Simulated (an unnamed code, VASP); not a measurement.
# CrTe2: VASP beside the unnamed code, part 3 of 3

Aim: how closely do two programs agree when they are given the same cell, functional and k mesh? The cell is taken from a series of runs on this material, whose earlier steps may have relaxed, scaled, displaced or heated it; both programs get it as it stands.

VASP 6.6.1 and the unnamed code.

So far: The structure; the unnamed code: zone-centre phonons, PBE; VASP: zone-centre phonons, PBE.

## Step 3: VASP: zone-centre phonons, PBE (continued)

Level of this step: PBE, no spin polarisation; plane waves and PAW (Cr_pv, Te) (VASP).

Numbers of over 12 decimals in the logs are rounded to 6 here.

From OUTCAR (step 3):

```text
ion  position               nearest neighbor table
   1  0.333  0.667  0.323-   2 2.64   3 2.64   2 2.64   3 2.64   2 2.64   3 2.64
   2  0.667  0.333  0.378-   1 2.64   1 2.64   1 2.64   3 3.41
   3  0.667  0.333  0.268-   1 2.64   1 2.64   1 2.64   2 3.41

  LATTYP: Found a hexagonal cell.
 ALAT       =     3.4816133192
 C/A-ratio  =     8.9039181431

 Subroutine GETGRP returns: Found 12 space group operations
 (whereof  6 operations were pure point group operations)

The static configuration has the point symmetry C_3v.
 The point group associated with its full space group is D_3h.

 Found     19 irreducible k-points:

   k-points           NKPTS =     19   k-points in BZ     NKDIM =     19   number of bands    NBANDS=     18

   dimension x,y,z NGX =    28 NGY =   28 NGZ =  240
   dimension x,y,z NGXF=    56 NGYF=   56 NGZF=  480

   ENCUT  =  500.0 eV  36.75 Ry    6.06 a.u.   6.35  6.35 56.52*2*pi/ulx,y,z

   NELECT =      24.0000    total number of electrons

 k-points in reciprocal lattice and weights: Automatic mesh
   0.00000000  0.00000000  0.00000000       0.007
   0.08333333 -0.00000000  0.00000000       0.042
   0.16666667 -0.00000000  0.00000000       0.042
   0.25000000  0.00000000  0.00000000       0.042
   0.33333333 -0.00000000  0.00000000       0.042
   0.41666667  0.00000000  0.00000000       0.042
   0.50000000  0.00000000  0.00000000       0.021
   0.08333333  0.08333333  0.00000000       0.042
   0.16666667  0.08333333  0.00000000       0.083
[...]
0.33333333  0.25000000  0.00000000       0.083
   0.33333333  0.33333333  0.00000000       0.014

 average (electrostatic) potential at core
       1 -78.5802       2 -96.3739       3 -96.3739

  Total       -0.0590227     -0.0590227     -0.0205118      0.0000000      0.0000000      0.0000000
  in kB       -0.2905869     -0.2905869     -0.1009859      0.0000000      0.0000000      0.0000000
  external PRESSURE =      -0.2273866 kB  Pullay stress =       0.0000000 kB

  energy-cutoff  :      500.00
  volume of cell :      325.43
      direct lattice vectors                 reciprocal lattice vectors
     3.481613319  0.000000000  0.000000000     0.287223166  0.165828372  0.000000000
    -1.740806660  3.015165581  0.000000000     0.000000000  0.331656744  0.000000000
     0.000000000  0.000000000 31.000000000     0.000000000  0.000000000  0.032258065

 POSITION                                       TOTAL-FORCE (eV/Angst)
 -----------------------------------------------------------------------------------
     -0.00000      2.01011     10.00000        -0.000000     -0.000000     -0.000000
      1.74081      1.00506     11.70721         0.000000      0.000000     -0.000588
      1.74081      1.00506      8.29279         0.000000      0.000000      0.000588
 -----------------------------------------------------------------------------------
    total drift:                                0.000001     -0.000000      0.000125

 MACROSCOPIC STATIC DIELECTRIC TENSOR (including local field effects in DFT)
 ------------------------------------------------------
           7.069017    -0.000000    -0.000000
           0.000000     7.069017     0.000000
           0.000000     0.000000     1.249081
 ------------------------------------------------------

 PIEZOELECTRIC TENSOR (including local field effects)  for field in x, y, z        (C/m^2)
          XX          YY          ZZ          XY          YZ          ZX
  --------------------------------------------------------------------------------
  x     0.00000     0.00000     0.00000     0.13716     0.00000     0.00000
  y     0.13716    -0.13716     0.00000     0.00000     0.00000     0.00000
  z    -0.00000     0.00000     0.00000     0.00000    -0.00000     0.00000

 BORN EFFECTIVE CHARGES (including local field effects) (in |e|, cummulative output)
 ---------------------------------------------------------------------------------
 ion    1
    1    -4.10176     0.00000     0.00000
    2     0.00000    -4.10176     0.00000
    3     0.00000     0.00000    -0.17685
 ion    2
    1     2.05088     0.00000     0.00000
    2     0.00000     2.05088     0.00000
    3     0.00000     0.00000     0.08842
 ion    3
    1     2.05088     0.00000     0.00000
    2     0.00000     2.05088     0.00000
    3     0.00000     0.00000     0.08842

 Eigenvectors and eigenvalues of the dynamical matrix
 ----------------------------------------------------

   1 f  =    9.910850 THz    62.271707 2PiTHz  330.590369 cm-1    40.987963 meV
             X         Y         Z           dx          dy          dz
     -0.000000  2.010110 10.000000     0.000000   -0.000000    0.911477
      1.740807  1.005055 11.707211    -0.000000    0.000000   -0.290870
      1.740807  1.005055  8.292789    -0.000000    0.000000   -0.290870

   2 f  =    7.854376 THz    49.350499 2PiTHz  261.993777 cm-1    32.483074 meV
             X         Y         Z           dx          dy          dz
     -0.000000  2.010110 10.000000    -0.000020   -0.911456   -0.000000
      1.740807  1.005055 11.707211     0.000006    0.290902   -0.000000
      1.740807  1.005055  8.292789     0.000006    0.290902   -0.000000

   3 f  =    7.854376 THz    49.350499 2PiTHz  261.993777 cm-1    32.483074 meV
             X         Y         Z           dx          dy          dz
     -0.000000  2.010110 10.000000    -0.911456    0.000020    0.000000
      1.740807  1.005055 11.707211     0.290902   -0.000006    0.000000
      1.740807  1.005055  8.292789     0.290902   -0.000006    0.000000

   4 f  =    4.837652 THz    30.395865 2PiTHz  161.366705 cm-1    20.006913 meV
             X         Y         Z           dx          dy          dz
     -0.000000  2.010110 10.000000    -0.000000    0.000000   -0.000000
      1.740807  1.005055 11.707211     0.000000   -0.000000   -0.707107
      1.740807  1.005055  8.292789    -0.000000    0.000000    0.707107

   5 f  =    3.078624 THz    19.343563 2PiTHz  102.691830 cm-1    12.732159 meV
             X         Y         Z           dx          dy          dz
     -0.000000  2.010110 10.000000    -0.000000    0.000000   -0.000000
      1.740807  1.005055 11.707211     0.000014    0.707107   -0.000000
      1.740807  1.005055  8.292789    -0.000014   -0.707107   -0.000000

   6 f  =    3.078624 THz    19.343563 2PiTHz  102.691830 cm-1    12.732159 meV
             X         Y         Z           dx          dy          dz
     -0.000000  2.010110 10.000000     0.000000    0.000000   -0.000000
      1.740807  1.005055 11.707211     0.707107   -0.000014   -0.000000
      1.740807  1.005055  8.292789    -0.707107    0.000014   -0.000000

   7 f/i=    0.000123 THz     0.000774 2PiTHz    0.004111 cm-1     0.000510 meV
             X         Y         Z           dx          dy          dz
     -0.000000  2.010110 10.000000    -0.114683    0.395090    0.000000
      1.740807  1.005055 11.707211    -0.179663    0.618948    0.000000
      1.740807  1.005055  8.292789    -0.179663    0.618948    0.000000

   8 f/i=    0.000123 THz     0.000774 2PiTHz    0.004111 cm-1     0.000510 meV
             X         Y         Z           dx          dy          dz
     -0.000000  2.010110 10.000000    -0.395090   -0.114683   -0.000000
      1.740807  1.005055 11.707211    -0.618948   -0.179663   -0.000000
      1.740807  1.005055  8.292789    -0.618948   -0.179663   -0.000000

   9 f/i=    0.000657 THz     0.004128 2PiTHz    0.021914 cm-1     0.002717 meV
             X         Y         Z           dx          dy          dz
     -0.000000  2.010110 10.000000     0.000000    0.000000   -0.411352
      1.740807  1.005055 11.707211     0.000000    0.000000   -0.644511
      1.740807  1.005055  8.292789     0.000000    0.000000   -0.644511

 MACROSCOPIC STATIC DIELECTRIC TENSOR IONIC CONTRIBUTION
 ------------------------------------------------------
           0.858030    -0.000000    -0.000000
          -0.000000     0.858030    -0.000000
          -0.000000    -0.000000     0.001002
 ------------------------------------------------------

 ELASTIC MODULI CONTR FROM IONIC RELAXATION (kBar)
 Direction    XX          YY          ZZ          XY          YZ          ZX
 --------------------------------------------------------------------------------
 XX         -42.2627    -24.2940   -107.9236      0.0000     -0.0000      0.0000
 YY         -24.2940    -42.2627   -107.9236     -0.0000      0.0000     -0.0000
 ZZ        -107.9236   -107.9236   -350.0023     -0.0000     -0.0000      0.0000
 XY           0.0000     -0.0000     -0.0000     -8.9843     -0.0000     -0.0000
 YZ          -0.0000      0.0000     -0.0000     -0.0000   -147.5975      0.0000
 ZX           0.0000     -0.0000      0.0000     -0.0000      0.0000   -107.7473
 --------------------------------------------------------------------------------

 PIEZOELECTRIC TENSOR IONIC CONTR  for field in x, y, z        (C/m^2)
          XX          YY          ZZ          XY          YZ          ZX
  --------------------------------------------------------------------------------
  x    -0.00000     0.00000     0.00000     0.08262     0.00000     0.00000
  y     0.08262    -0.08262     0.00000    -0.00000     0.00000    -0.00000
  z    -0.00000    -0.00000    -0.00000    -0.00000    -0.00000    -0.00000
```

This run has no spin polarisation, so a moment on Cr, if there is one, isn't seen. With a direct gap this small, the dielectric response converges slowly with the mesh, so tensor and charges are uncertain; a mesh that holds the point of the least gap tends to give too large a tensor.

## Step 4: Differences

Known differences besides the potentials themselves: fixed occupations in the unnamed code, narrow Gaussian smearing in VASP; the unnamed code cuts the interaction across the vacuum, VASP repeats the sheet without a dipole correction; VASP's response is taken on the typed mesh, the unnamed code refines its own for the field response alone; the data sets hold 46 valence electrons in the unnamed code (on its default PAW (the set named soft_2) files) and 24 in VASP; the cutoff is 420 eV in the unnamed code and 500 eV in VASP. Total energies have different zeros and are not compared.

The two programs side by side:

```
                  quantity  unnamed  VASP  difference
optical mode 1 to 2 (cm⁻¹)   102.9  102.7     +0.24 %
     optical mode 3 (cm⁻¹)   161.3  161.4     -0.04 %
optical mode 4 to 5 (cm⁻¹)   262.8  262.0     +0.32 %
     optical mode 6 (cm⁻¹)   330.6  330.6     +0.00 %
```

Not compared: the dielectric constant (it scales with the vacuum, whose height the programs need not share). Modes are paired by rising frequency, not by their patterns, so a pair may set unlike modes beside each other; they are those without the splitting of longitudinal modes. Where the cell holds vacuum, a pressure given here is an average over it and none of the material.

## Step 5: Outcome

- r.m.s. difference of the optical zone-centre modes, each program's sorted by frequency (zone-centre phonons, PBE): 0.50 cm⁻¹

The r.m.s. difference of the optical zone-centre modes, each program's sorted by frequency is 0.50 cm⁻¹ (zone-centre phonons, PBE). The data sets hold unlike numbers of valence electrons (46 in the unnamed code and 24 in VASP), so part of the differences may come from the potentials. How closely two codes agree says nothing of how well the functional describes the real material.

Measured cost of the runs behind these results (PBE, CrTe2, 3 atoms, k-mesh 12×12×1), on shared hosts:

| program | run | cutoff | hardware | wall time |
| --- | --- | --- | --- | --- |
| VASP | DFPT phonons and dielectric response | 500 eV | 2 MPI ranks of Intel Xeon 6975P-C (Granite Rapids) | not given |
| unnamed code | DFPT phonons and Raman tensors | 420 eV | 8 threads of Intel Xeon 6975P-C (Granite Rapids) | 4.6 min |

[Lines on the potential files, build, host, timing and source positions are cut from VASP's logs without a mark.]

[Logs are printed without paths, hosts, clocks, repeated set-up lines and the standing remarks that a program may print on its own settings, such as how far it seeks lower states.]

[Hosts, paths, dates, database ids (printed as entryN), source tags and the programs' standing remarks are cut or masked in the printed files.]

[VASP runs that did not converge can be left out without a line of their own.]
